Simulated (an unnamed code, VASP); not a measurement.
**CdCu3Mo: VASP beside the unnamed code**

```
Cd Cu Mo
1.0
     4.32948    0.00000    0.00000
     0.00000    4.32948    0.00000
     0.00000    0.00000    4.32948
Cd Cu Mo
1 3 1
Direct
  0.00000 0.00000 0.00000
  0.00000 0.50000 0.50000
  0.50000 0.00000 0.50000
  0.50000 0.50000 0.00000
  0.50000 0.50000 0.50000
```

Alike in both runs: task relaxation of cell and atoms; functional PBE; k mesh 4 × 4 × 4; occupations gaussian, width 0.2 eV; no spin polarisation.

|  | VASP | unnamed code |
| --- | --- | --- |
| version | VASP 6.6.1 | unnamed code |
| potentials or method | VASP PAW PBE potentials, release 64 (Cd, Cu, Mo_sv) | scalar-relativistic, plane waves, PAW |
| plane-wave cutoff (eV) | 600 | 420 |
| valence electrons in the cell | 59 | 91 |

The unnamed code gave:

```
gap on the k mesh at the Fermi level, each at its own relaxed structure (eV) : none
relaxed volume (Å³/atom)                                                     : 20.77
relaxed cell length with the largest relative difference (Å)                 : 4.700
energy change over the relaxation (meV/atom)                                 : -326
```

Problem. What did VASP give for the same quantities?

Solution. gap on the k mesh at the Fermi level, each at its own relaxed structure (eV): none; relaxed volume (Å³/atom): 20.85; relaxed cell length with the largest relative difference (Å): 4.706; energy change over the relaxation (meV/atom): -338.

A gap of «none» marks a metal or a gap that the smearing closes. The two sets of potentials don't hold the same shells in valence.

Caveats: the k mesh is coarse (spacing up to 0.36 Å⁻¹), so the values aren't converged; the volume moved by over 15 % (VASP).

Time and hardware:

|  | VASP | unnamed code |
| --- | --- | --- |
| wall time | not given | 63 s |
| run on | 1 core | 1 thread |
| processor | Intel Xeon 6975P-C (Granite Rapids) | Intel Xeon at 2.5 GHz (Skylake/Cascade Lake) |
| launch command | `mpirun -np 1 vasp_std > vasp.out` | `dft run input.yaml --threads 1 --pin off --max-ram 2560MiB --backend cpu --events-out ev --progress --plain --runs-dir out` |

Each time is that of a single run on a host shared with other jobs, which can slow it. The unnamed code's time covers its whole relaxation, of 7 steps. The unnamed code was a development build. These times show the scale of the cost.
